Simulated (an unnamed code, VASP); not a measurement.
## InGa2As3 in two plane-wave programs

Aim: how closely do two programs agree when they are given the same cell, functional and k mesh? The cell is taken from a series of runs on this material, whose earlier steps may have relaxed, scaled, displaced or heated it; both programs get it as it stands.

Program: the unnamed code. Level of theory: plane waves, with VASP 6.6.1 beside it; HSE06. Results are calculated unless marked as measured.

## 1. Set-up

The cell holds 12 atoms: 2 In, 6 As and 4 Ga. Cell: a = 4.100 Å, b = 4.100 Å, c = 17.455 Å, α = 90.0°, β = 90.0°, γ = 90.0°. It derives from InAs. The structure's axis is c.

## 2. The unnamed code: single point, HSE06

The unnamed code runs on its PAW soft_1 files.

With cell and atoms fixed, the geometry can't cause a difference; cores, projectors, grids and the points listed under the comparison can.

input.yaml reads:

```yaml
crystal:
  lattice:
    - [4.0998049617, 0.0, 0.0]
    - [0.0, 4.0997602379, 0.0]
    - [0.0, 0.0, 17.4545364777]
  atoms:
    - { symbol: In, position: [0.0, 0.0, 0.0464998106] }
    - { symbol: As, position: [0.5, 0.0, 0.1379990857] }
    - { symbol: In, position: [0.5, 0.5, 0.2294969472] }
    - { symbol: As, position: [0.0, 0.5, 0.3217696656] }
    - { symbol: Ga, position: [0.0, 0.0, 0.4002915621] }
    - { symbol: As, position: [0.5, 0.0, 0.4796056968] }
    - { symbol: Ga, position: [0.5, 0.5, 0.5587840139] }
    - { symbol: As, position: [0.0, 0.5, 0.6379725362] }
    - { symbol: Ga, position: [0.0, 0.0, 0.717167835] }
    - { symbol: As, position: [0.5, 0.0, 0.7963573513] }
    - { symbol: Ga, position: [0.5, 0.5, 0.8756871783] }
    - { symbol: As, position: [0.0, 0.5, 0.9542182595] }
kpoints:
  mp_grid: { grid: [4, 4, 2] }
hamiltonian:
  xc: hse06
  pseudopotentials: { kind: paw, paw: { folder: soft_1 } }
scf:
  occupations: { method: fermi_dirac, width: 0.03 }
  n_extra_bands: 8
output:
  eigenvalues: true
```

Run with:

```
dft run input.yaml --threads 3 --pin off --max-ram 92160MiB --backend cuda --events-out ev --progress --plain --runs-dir out --devices 1 --max-vram 13GiB
```

Numbers of over 12 decimals in the logs are rounded to 6 here.

Output:

```text
scf.n_extra_bands = 8 over 84 filled bands (N_el = 168.0): the run solves 92 bands
GPUs: using 1 of 1 available (devices: 1).
Engine: dft, x86_64-unknown-linux-gnu
Pseudopotentials: kind: paw
Pseudopotential: In, paw, valence charge 13, recommended cutoff 420 eV (normal), soft_1/In.paw
Pseudopotential: As, paw, valence charge 15, recommended cutoff 420 eV (normal), soft_1/As.paw
Pseudopotential: Ga, paw, valence charge 13, recommended cutoff 420 eV (normal), soft_1/Ga.paw
Functional definition: HSE06
  parameter a = 0.25
  parameter omega = 0.11/bohr
  exchange = pbe_x - a*pbe_x_sr(omega) + a*exact_x_sr(omega)
  correlation = pbe_c
device memory: the entry about to start is reckoned to put 4.6 GiB on a device that reports 58.4 GiB free (of which the cap on the GPU budget leaves the run 13.0 GiB)
GPU FFT provider: cuFFT
GPU libraries: cuBLAS 13.8.2, cuFFT 12.4.0, cuSOLVER 12.3.4
Crystal: 12 atoms, lattice volume = 293.380 Å³
Basis set: ecut = 420 eV, 5731 PW (Γ)
Bands: 92, of which v1, the nominal top of the filled ones, is band 84 counted from 1 (83 counted from 0)
Symmetry: 4 space group operations
Space group: Pmm2 (ITA 25), of the structure as read, at distance tolerance 6.6e-5 Å
k-points: 18 of 32
Non-local potential: In, projectors of the file, l = 0: 2, l = 1: 2, l = 2: 2, l = 3: 1
Non-local potential: As, projectors of the file, l = 0: 2, l = 1: 2, l = 2: 3, l = 3: 1
Non-local potential: Ga, projectors of the file, l = 0: 2, l = 1: 2, l = 2: 3, l = 3: 1
PAW form: soft (Blöchl's): semilocal exchange-correlation on the pseudo side does not see the compensation charge
PAW frozen core: In, regenerated for the run's functional, and the local potential with it (the file was generated under x = pbe(κ = 0.804, μ = 0.219515), c = pbe(β = 0.066725))
PAW frozen core: As, regenerated for the run's functional, and the local potential with it (the file was generated under x = pbe(κ = 0.804, μ = 0.219515), c = pbe(β = 0.066725))
PAW frozen core: Ga, regenerated for the run's functional, and the local potential with it (the file was generated under x = pbe(κ = 0.804, μ = 0.219515), c = pbe(β = 0.066725))
PAW one-centre angular grid: In, 590 points (default); XC on 64 Gauss nodes
PAW one-centre angular grid: As, 590 points (default); XC on 64 Gauss nodes
PAW one-centre angular grid: Ga, 590 points (default); XC on 64 Gauss nodes
Initial density: superposition of atomic densities (chi_scale 0.1, normalization cell, long waves kept (reshape's long-wave potential 0.38 eV rms))
Initial wavefunctions: pseudopotential atomic-orbital guess
GPU buffer pool allocated for 108000 grid points (all kernels)
GPU transforms: local potential and band sums: pruned to the plane-wave sphere, on 27×27×120
Functional: x = pbe(κ = 0.804, μ = 0.219515), c = pbe(β = 0.066725), warm-up for x = pbe(κ = 0.804, μ = 0.219515) + 0.25 (exact − pbe) at short range (hse, ω = 0.207870 Å⁻¹), c = pbe(β = 0.066725); HSE06 as pw.x's `hse` composes it (authors' and Libxc's form: `xc: wpbeh`)
SCF iter   1: F=—  HF=-55467.883719 eV  |F-HF|=—  |Δ(HF+E_count)|=         —  Δρ=3.84e-2  dr2=3.40e0  ethr=1.00e-1  ⟨swp⟩=4.8  Hψ=4250  notcnv=0
preconditioner: auto → Kerker (q_TF=auto, 2.486 Å⁻¹)  [metal: Δε(μ)=0.056 eV  Ē_g=13.196 eV  σ=0.030 eV  W_gap=0.42  n_scr=84 (ndim 8)  ℏωp=22.5 eV  f_vac=0.005  D(μ)=1.16/eV (n_scr^D=4)]
SCF iter   2: F=—  HF=-55468.257146 eV  |F-HF|=—  |Δ(HF+E_count)|=   3.73e-1  Δρ=2.41e-2  dr2=2.08e0  ethr=2.02e-3  ⟨swp⟩=6.8  Hψ=4438  notcnv=0  defer=20
SCF iter   3: F=—  HF=-55467.970744 eV  |F-HF|=—  |Δ(HF+E_count)|=   2.86e-1  Δρ=4.26e-3  dr2=4.83e-1  ethr=1.24e-3  ⟨swp⟩=5.0  Hψ=3470  notcnv=0  defer=14
SCF iter   4: F=—  HF=-55467.959559 eV  |F-HF|=—  |Δ(HF+E_count)|=   1.12e-2  Δρ=3.26e-3  dr2=2.89e-1  ethr=2.88e-4  ⟨swp⟩=6.6  Hψ=4122  notcnv=0  defer=20
SCF iter   5: F=—  HF=-55467.963459 eV  |F-HF|=—  |Δ(HF+E_count)|=   3.90e-3  Δρ=1.65e-3  dr2=1.77e-1  ethr=1.72e-4  ⟨swp⟩=4.9  Hψ=3444  notcnv=0  defer=10
SCF iter   6: F=—  HF=-55467.961561 eV  |F-HF|=—  |Δ(HF+E_count)|=   1.90e-3  Δρ=1.07e-3  dr2=6.51e-2  ethr=1.05e-4  ⟨swp⟩=6.7  Hψ=4138  notcnv=0  defer=33
SCF iter   7: F=—  HF=-55467.953015 eV  |F-HF|=—  |Δ(HF+E_count)|=   8.55e-3  Δρ=1.15e-3  dr2=2.78e-2  ethr=3.87e-5  ⟨swp⟩=6.4  Hψ=4103  notcnv=0  defer=13
SCF iter   8: F=—  HF=-55467.952227 eV  |F-HF|=—  |Δ(HF+E_count)|=   7.88e-4  Δρ=6.55e-4  dr2=5.45e-3  ethr=1.65e-5  ⟨swp⟩=6.1  Hψ=3808  notcnv=0  defer=21
SCF iter   9: F=—  HF=-55467.953257 eV  |F-HF|=—  |Δ(HF+E_count)|=   1.03e-3  Δρ=4.28e-4  dr2=1.12e-3  ethr=3.24e-6  ⟨swp⟩=5.9  Hψ=3758  notcnv=0  defer=13
SCF iter  10: F=—  HF=-55467.954283 eV  |F-HF|=—  |Δ(HF+E_count)|=   1.03e-3  Δρ=1.23e-4  dr2=2.24e-4  ethr=6.67e-7  ⟨swp⟩=5.1  Hψ=4605  notcnv=0  defer=7
[...]
Frozen-core exchange: fock
[...]
eigensolver tolerance schedule calibrated: the retry pair's looser diagonalisation under-reported the residual by θ = 0.49 (0.15/decade); ethr = c·dr2/N_el runs at the constant in force after the calibration composes with the one it found (an armed cap, an earlier calibration), c = 4.7e-2
preconditioner: auto → none  [insulator: Δε(μ)=0.793 eV  Ē_g=15.362 eV  σ=0.030 eV  W_gap=1.00  n_scr=84 (ndim 8)  ℏωp=22.5 eV  f_vac=0.089  D(μ)=0.00/eV (n_scr^D=0)]
[...]
SCF iter   7: F=—  HF=-55485.450405 eV  |F-HF|=—  |Δ(HF+E_count)|=   1.46e-3  Δρ=2.31e-4  dr2=1.43e-4  ethr=1.55e-7  ⟨swp⟩=4.9  Hψ=5094  notcnv=0
SCF iter   8: F=-55485.450359 eV  HF=-55485.450363 eV  |F-HF|=4.63e-6  |Δ(HF+E_count)|=   4.17e-5  Δρ=4.21e-5  dr2=1.79e-5  ethr=3.70e-8  ⟨swp⟩=4.0  Hψ=4246  notcnv=0
SCF 2 stopped early in 8 iterations: F = -55485.450359 eV  dr2 = 1.79e-5
hybrid outer 1: dexx = +7.171e-2 eV, tail = 4.02e-4 eV
GPU FFT provider: cuFFT
GPU libraries: cuBLAS 13.8.2, cuFFT 12.4.0, cuSOLVER 12.3.4
GPU buffer pool allocated for 108000 grid points (all kernels)
GPU transforms: local potential and band sums: pruned to the plane-wave sphere, on 27×27×120
Exchange kernel: α = 0.2500, screened, ω = 0.2079 Å⁻¹, Wigner–Seitz truncation, v(0) = 1040.2113 eV·Å³, q-mesh 4×4×2, nearest image of the exchange supercell L = 16.40 Å, pair-density grid 20×20×75, without the augmentation charges, whose exchange is taken in its separable form by FFT convolution over the k-point mesh (sized by the pseudopotential files, 30×30×120 at the most), smooth part of the exact exchange by density-matrix convolution in up to 7.86 GiB of GPU memory as planned if the GPU has room (build and FFT work areas not counted)
Frozen-core exchange: fock
SCF iter   1: F=—  HF=-55485.451064 eV  |F-HF|=—  |Δ(HF+E_count)|=         —  Δρ=7.71e-5  dr2=3.44e-5  ethr=1.20e-6  ⟨swp⟩=7.3  Hψ=3896  notcnv=0
preconditioner: auto → none  [insulator: Δε(μ)=0.902 eV  Ē_g=15.248 eV  σ=0.030 eV  W_gap=1.00  n_scr=84 (ndim 8)  ℏωp=22.5 eV  f_vac=0.089  D(μ)=0.00/eV (n_scr^D=0)]
SCF iter   2: F=—  HF=-55485.451077 eV  |F-HF|=—  |Δ(HF+E_count)|=   1.29e-5  Δρ=4.66e-5  dr2=7.05e-5  ethr=1.65e-8  ⟨swp⟩=4.4  Hψ=5452  notcnv=0
SCF iter   3: F=—  HF=-55485.451069 eV  |F-HF|=—  |Δ(HF+E_count)|=   8.07e-6  Δρ=2.96e-5  dr2=1.15e-5  ethr=1.65e-8  ⟨swp⟩=4.7  Hψ=3556  notcnv=0
SCF iter   4: F=—  HF=-55485.451079 eV  |F-HF|=—  |Δ(HF+E_count)|=   9.81e-6  Δρ=2.45e-5  dr2=2.75e-6  ethr=5.75e-9  ⟨swp⟩=5.9  Hψ=3997  notcnv=0  defer=8
iter 5 solved again at ethr=2.94e-11 eV; its pass at ethr=1.40e-9 eV (dr2=4.95e-8 eV) is discarded
SCF iter   5: F=—  HF=-55485.451078 eV  |F-HF|=—  |Δ(HF+E_count)|=   5.43e-7  Δρ=5.68e-6  dr2=1.32e-7  ethr=2.94e-11  ⟨swp⟩=4.8  Hψ=9346  notcnv=0
SCF iter   6: F=—  HF=-55485.451079 eV  |F-HF|=—  |Δ(HF+E_count)|=   5.07e-7  Δρ=4.22e-6  dr2=2.27e-7  ethr=2.94e-11  ⟨swp⟩=6.8  Hψ=5047  notcnv=0  defer=7
SCF iter   7: F=-55485.451079 eV  HF=-55485.451079 eV  |F-HF|=5.48e-9  |Δ(HF+E_count)|=   4.02e-8  Δρ=9.68e-7  dr2=9.51e-9  ethr=2.94e-11  ⟨swp⟩=4.6  Hψ=3758  notcnv=0
SCF 3 converged in 7 iterations: F = -55485.451079 eV  dr2 = 9.51e-9
hybrid outer 2: dexx = +1.284e-5 eV, tail = 3.15e-7 eV, Δε = 4.21e-3 eV (about 1.51e-4 eV left of the loop's levels)
hybrid SCF converged: 2 outer / 15 inner (+19 warm-up), last move |dexx| = 1.28e-5 eV, tail = 3.15e-7 eV
Stability not checked: this state was not tested for a lower state beside it, because the functional holds exact exchange (a hybrid, or Hartree-Fock), whose exchange loop this test does not read (fock_operator; see scf.lower_state_search)
Free energy (F): -55485.451078 eV
Frozen-core exchange: fock
Harris-Foulkes:  -55485.451078 eV  (|F-HF|=5.48e-9)
Internal energy: -55485.451078 eV  (E = F + TS)
E sigma→0 (E₀):  -55485.451078 eV
Entropy (-TS):   -0.000000 eV (-0.000 meV/atom)
Fermi energy:    7.862837 eV
--- Per-component energies (eV) ---
  E_band       = -2359.131582
  E_kinetic    = 1464.492258
  E_local      = -22202.906937  (includes V_loc(G=0)·N_el)
  E_nonlocal   = -2084.937886
  E_hartree    = 12319.418751
  E_xc         = -773.982042
  E_vxc        = -677.759912  (∫ρ·V_xc dr)
  E_exx        = -624.521544  (= α·E_x^exact, valence–valence)
  E_paw        = -28049.202234  (= ΣΔE_a)
  E_vpaw       = -2247.814004  (= ΣTr[D̂ρ^β])
  E_aug_tail   = -0.000617  (compensation charges beyond the density's cutoff)
  E_ewald      = -15530.720867
  E_core_change = -3.089961  (= ΣΔE_core)
  E_smearing   = -0.000000  (= −TS)
  E_closure    = -0.000000  (closes the sum)
  Σ components = -55485.451078   (vs F -55485.451078, Δ=0.00e0)
--- Band table (eV; the first three rows and the last of 18) ---
  k-point 0: bands = [... 80 lower, 6.4138, 7.3173, 7.4003, 7.4005, 8.3035, 9.2835, 9.3421, 9.6840, ... 4 higher]
  k-point 1: bands = [... 80 lower, 6.9026, 6.9026, 7.2120, 7.2123, 9.2244, 9.2848, 9.4373, 9.4796, ... 4 higher]
  k-point 2: bands = [... 80 lower, 6.4405, 6.5267, 6.5976, 7.1646, 9.4134, 9.5662, 9.8594, 10.0800, ... 4 higher]
  k-point 17: bands = [... 80 lower, 4.4691, 4.4797, 4.4798, 4.4890, 9.8734, 9.8843, 10.0023, 10.0235, ... 4 higher]
```

Elapsed: 55 s, on 1 × NVIDIA H100 80GB HBM3 (shared by up to 6 runs) with 3 threads of AMD EPYC 7R13 (Zen 3), shared host; peak memory 2.2 GiB.

(Part 1 of 2 ends here.)

[Lines on the potential files, build, host, timing and source positions are cut from VASP's logs without a mark.]

[Logs are printed without paths, hosts, clocks, repeated set-up lines and the standing remarks that a program may print on its own settings, such as how far it seeks lower states.]

[Hosts, paths, dates, database ids (printed as entryN), source tags and the programs' standing remarks are cut or masked in the printed files.]

[VASP runs that did not converge can be left out without a line of their own.]
